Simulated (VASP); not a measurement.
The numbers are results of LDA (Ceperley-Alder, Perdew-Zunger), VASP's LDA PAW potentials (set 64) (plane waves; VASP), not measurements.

The input files of a VASP run:

**KPOINTS**
```
Regular mesh
0
G
 6 6 6
0 0 0
```

### INCAR
```
! general
SYSTEM =Re
PREC   =Accurate
ENCUT  =300
LREAL  =.False.
LASPH  =.True.

! electronic loop
EDIFF  =1E-6
NELM   =100
ALGO   =Normal
LMAXMIX=6

! smearing
ISMEAR =-1
SIGMA  =0.05

! ions
ISIF   =2

! output
LWAVE  =.False.
LCHARG =.False.
```

**POSCAR**
```
Re
1
    0.0000000000     1.9750000000     1.9750000000
    1.9750000000     0.0000000000     1.9750000000
    1.9750000000     1.9750000000     0.0000000000
Re
1
Direct
  0.0000000000   0.0000000000   0.0000000000
```

POTCAR, in this order: Re (LDA.64 set). Program: vasp_std.

Output of the run:

File OUTCAR:
```
 ion  position               nearest neighbor table
   1  0.000  0.000  0.000-
  LATTYP: Found a face centered cubic cell.
 ALAT       =     3.9500000000
 Subroutine PRICEL returns:
 Original cell was already a primitive cell.
 Subroutine GETGRP returns: Found 48 space group operations
The static configuration has the point symmetry O_h .
The dynamic configuration has the point symmetry O_h .
 Subroutine INISYM returns: Found 48 space group operations
 Subroutine IBZKPT returns following result:
 Found     16 irreducible k-points:

 Following reciprocal coordinates:
            Coordinates               Weight
  0.000000  0.000000  0.000000      1.000000
  0.166667  0.000000  0.000000      8.000000
  0.333333  0.000000  0.000000      8.000000
  0.500000  0.000000  0.000000      4.000000
  0.166667  0.166667  0.000000      6.000000
  0.333333  0.166667  0.000000     24.000000
  0.500000  0.166667  0.000000     24.000000
 -0.333333  0.166667  0.000000     24.000000
 -0.166667  0.166667  0.000000     12.000000
  0.333333  0.333333  0.000000      6.000000
  0.500000  0.333333  0.000000     24.000000
 -0.333333  0.333333  0.000000     12.000000
  0.500000  0.500000  0.000000      3.000000
  0.500000  0.333333  0.166667     24.000000
 -0.333333  0.333333  0.166667     24.000000
 -0.333333  0.500000  0.166667     12.000000
   k-points           NKPTS =     16   k-points in BZ     NKDIM =     16   number of bands    NBANDS=      7
   number of dos      NEDOS =    301   number of ions     NIONS =      1
   total plane-waves  NPLWV =   4096
   dimension x,y,z NGX =    16 NGY =   16 NGZ =   16
   dimension x,y,z NGXF=    32 NGYF=   32 NGZF=   32
   ions per type =               1
   PREC   = accura    normal or accurate (medium, high low for compatibility)
   ISTART =      0    job   : 0-new  1-cont  2-samecut
   ICHARG =      2    charge: 1-file 2-atom 10-const
...
```

OSZICAR:
```
       N       E                     dE             d eps       ncg     rms          rms(c)
DAV:   1    -0.616748933473E+01   -0.61675E+01   -0.26194E+03   364   0.606E+02
DAV:   2    -0.142179379692E+02   -0.80504E+01   -0.72711E+01   252   0.709E+01
DAV:   3    -0.144414837400E+02   -0.22355E+00   -0.22311E+00   343   0.184E+01
DAV:   4    -0.144428710333E+02   -0.13873E-02   -0.13873E-02   266   0.784E-01
DAV:   5    -0.144428740631E+02   -0.30299E-05   -0.30294E-05   385   0.693E-02    0.294E+01
DAV:   6    -0.138190091536E+02    0.62386E+00   -0.72413E-01   350   0.144E+01    0.119E+01
DAV:   7    -0.136385396155E+02    0.18047E+00   -0.43981E-01   350   0.108E+01    0.379E-01
DAV:   8    -0.136322006850E+02    0.63389E-02   -0.42142E-03   336   0.629E-01    0.276E-01
DAV:   9    -0.136320379358E+02    0.16275E-03   -0.14121E-04   266   0.181E-01    0.189E-02
DAV:  10    -0.136320380790E+02   -0.14319E-06   -0.12413E-05   315   0.275E-02    0.579E-03
DAV:  11    -0.136320378768E+02    0.20225E-06   -0.25139E-07   161   0.910E-03
   1 F= -.13632038E+02 E0= -.13628095E+02  d E =-.788635E-02
```

File OUTCAR:
```
------------------------ aborting loop because EDIFF is reached ----------------------------------------
  FORCE on cell =-STRESS in cart. coord.  units (eV):
  Direction    XX          YY          ZZ          XY          YZ          ZX
  --------------------------------------------------------------------------------------
  Total       -2.3585174     -2.3585174     -2.3585174      0.0000000     -0.0000000      0.0000000
  in kB     -245.2552795   -245.2552795   -245.2552795      0.0000000     -0.0000000      0.0000000
  external PRESSURE =    -245.2552795 kB  Pullay stress =       0.0000000 kB
  volume of cell :       15.41
      direct lattice vectors                 reciprocal lattice vectors
     0.000000000  1.975000000  1.975000000    -0.253164557  0.253164557  0.253164557
     1.975000000  0.000000000  1.975000000     0.253164557 -0.253164557  0.253164557
     1.975000000  1.975000000  0.000000000     0.253164557  0.253164557 -0.253164557
 POSITION                                       TOTAL-FORCE (eV/Angst)
 -----------------------------------------------------------------------------------
      0.00000      0.00000      0.00000         0.000000      0.000000     -0.000000
 -----------------------------------------------------------------------------------
    total drift:                                0.000000      0.000000     -0.000000
  FREE ENERGIE OF THE ION-ELECTRON SYSTEM (eV)
  ---------------------------------------------------
  free  energy   TOTEN  =       -13.6320378768 eV

  energy  without entropy=      -13.6241515261  energy(sigma->0) =      -13.62809470
```
(Selected blocks of OUTCAR.)

OUTCAR:
```
 val. band max:        7.1922328387   @ k =   0.1667   0.1667   0.0000

 cond. band min:       7.3057900867   @ k =  -0.1667   0.1667   0.0000


 Fermi energy:         7.2242048809

 k-point     1 :       0.0000    0.0000    0.0000
  band No.  band energies     occupation
      1      -2.1975      2.00000
      2       5.7371      2.00000
      3       5.7371      2.00000
      4       5.7371      2.00000
      5       8.6616      0.00000
      6       8.6616      0.00000
      7      21.5152      0.00000

 k-point     2 :       0.1667    0.0000    0.0000
  band No.  band energies     occupation
      1      -1.0551      2.00000
      2       5.1349      2.00000
      3       6.1491      2.00000
      4       6.1491      2.00000
      5       8.4485      0.00000
      6       8.4485      0.00000
      7      22.9720      0.00000

 k-point     3 :       0.3333    0.0000    0.0000
  band No.  band energies     occupation
      1       0.7866      2.00000
      2       5.6091      2.00000
      3       5.8951      2.00000
      4       5.8951      2.00000
      5       9.7325      0.00000
      6       9.7325      0.00000
      7      19.5950      0.00000

 k-point     4 :       0.5000    0.0000    0.0000
  band No.  band energies     occupation
      1       1.0271      2.00000
      2       5.5251      2.00000
      3       5.5251      2.00000
      4       7.8030      0.00002
      5      11.0669      0.00000
      6      11.0669      0.00000
      7      16.8612      0.00000

 k-point     5 :       0.1667    0.1667    0.0000
  band No.  band energies     occupation
      1      -0.6642      2.00000
      2       4.5201      2.00000
      3       6.7089      1.99993
      4       6.7089      1.99993
      5       7.1922      1.30925
      6       9.1724      0.00000
      7      24.4051      0.00000

 k-point     6 :       0.3333    0.1667    0.0000
  band No.  band energies     occupation
      1       1.1958      2.00000
...
```

At this cut-off the stress carries a Pulay error, which pulls relaxed volumes low.  Unless said otherwise, spin-orbit coupling is left out, though it shifts the bands of the heavy elements here.

The structure comes from a measured Re entry of the Crystallography Open Database, whose conditions weren't checked. It is face-centred cubic, whereas rhenium's stable phase is hexagonal close-packed. The cell was not relaxed at this level. The k-mesh is coarse (spacing up to 0.46 per Å, 2π included), so the numbers may not be converged in it. The space between the printed valence band maximum and conduction band minimum is an artefact of this mesh, not a band gap: the crystal is a metal. The run is one of a series of settings (KPOINTS 6×6×6 Γ-centred mesh against the base run), some of them coarse on purpose.
